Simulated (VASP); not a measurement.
OSZICAR of a VASP run on Yb (fcc):

File OSZICAR:
```
       N       E                     dE             d eps       ncg     rms          rms(c)
DAV:   1     0.209947204864E+02    0.20995E+02   -0.46833E+03   760   0.989E+02
DAV:   2     0.163326061742E+02   -0.46621E+01   -0.46595E+01   896   0.571E+01
DAV:   3     0.162915174550E+02   -0.41089E-01   -0.42612E-01  1176   0.649E+00
DAV:   4     0.162914189317E+02   -0.98523E-04   -0.97073E-04  1000   0.219E-01
DAV:   5     0.162914188664E+02   -0.65320E-07   -0.67569E-07  1104   0.648E-03    0.102E+01
DAV:   6     0.146790824311E+02   -0.16123E+01   -0.19243E+00   752   0.129E+01    0.424E+00
DAV:   7     0.145594069232E+02   -0.11968E+00   -0.14991E-01   752   0.440E+00    0.135E+00
DAV:   8     0.146945266269E+02    0.13512E+00   -0.16843E-01   752   0.407E+00    0.356E-01
DAV:   9     0.145953619904E+02   -0.99165E-01   -0.14661E-01   752   0.255E+00    0.107E-01
DAV:  10     0.145829355227E+02   -0.12426E-01   -0.87424E-02   752   0.153E+00    0.150E-01
DAV:  11     0.145846134764E+02    0.16780E-02   -0.11859E-01   752   0.350E+00    0.118E-01
DAV:  12     0.145829663452E+02   -0.16471E-02   -0.10387E-03   920   0.355E-01    0.128E-01
DAV:  13     0.146054347111E+02    0.22468E-01   -0.62959E-02   752   0.304E+00    0.773E-02
DAV:  14     0.146115175714E+02    0.60829E-02   -0.70692E-03   784   0.777E-01    0.174E-01
DAV:  15     0.145913376617E+02   -0.20180E-01   -0.46997E-02   752   0.171E+00    0.359E-01
DAV:  16     0.145915380328E+02    0.20037E-03   -0.39039E-04   952   0.179E-01    0.296E-01
DAV:  17     0.145852247027E+02   -0.63133E-02   -0.13221E-02   760   0.914E-01    0.266E-01
DAV:  18     0.145848611405E+02   -0.36356E-03   -0.25759E-04  1016   0.143E-01    0.208E-01
DAV:  19     0.145835157906E+02   -0.13453E-02   -0.19514E-03   752   0.273E-01    0.162E-01
DAV:  20     0.145836250002E+02    0.10921E-03   -0.27913E-05  1096   0.461E-02    0.149E-01
DAV:  21     0.145827954137E+02   -0.82959E-03   -0.12900E-03   752   0.228E-01    0.849E-02
DAV:  22     0.145823951884E+02   -0.40023E-03   -0.64567E-04   776   0.165E-01    0.519E-02
DAV:  23     0.145822294694E+02   -0.16572E-03   -0.27735E-04   752   0.122E-01    0.986E-03
DAV:  24     0.145822193654E+02   -0.10104E-04   -0.22871E-05   920   0.379E-02    0.101E-02
DAV:  25     0.145822111573E+02   -0.82081E-05   -0.68448E-06   808   0.247E-02    0.234E-02
DAV:  26     0.145822154425E+02    0.42851E-05   -0.16597E-06   768   0.877E-03    0.172E-02
DAV:  27     0.145822145156E+02   -0.92690E-06   -0.70525E-07   768   0.920E-03    0.799E-03
DAV:  28     0.145822162610E+02    0.17455E-05   -0.10942E-06   784   0.709E-03    0.169E-03
DAV:  29     0.145822159415E+02   -0.31955E-06   -0.74280E-08   560   0.203E-03    0.221E-03
DAV:  30     0.145822161228E+02    0.18131E-06   -0.14293E-08   408   0.141E-03    0.198E-03
DAV:  31     0.145822158190E+02   -0.30380E-06   -0.13174E-07   752   0.296E-03    0.987E-04
DAV:  32     0.145822159025E+02    0.83541E-07   -0.15402E-08   400   0.117E-03
   1 F= 0.14582216E+02 E0= 0.14582216E+02  d E =0.000000E+00
       N       E                     dE             ncg
       N       E                     dE             ncg
```

Question: Which electronic solver shows in the log?

Answer: It is blocked Davidson (ALGO = Normal, or the opening steps of other solvers). The INCAR had ALGO = Normal.

Question: Can the final energy be trusted as converged?

Answer: The run converged. It stopped with EDIFF = 1E-7, NELM = 100 (MS2 meta-GGA, plane waves, VASP's PBE PAW potentials (set 64)). The 4f electrons are frozen in the core of the lanthanide potential, so the 4f levels are missing from the bands. In divalent Yb the 4f shell is full and carries no moment.

The compound is Yb in the fcc structure. It was relaxed first, which changed the volume by -10 %.
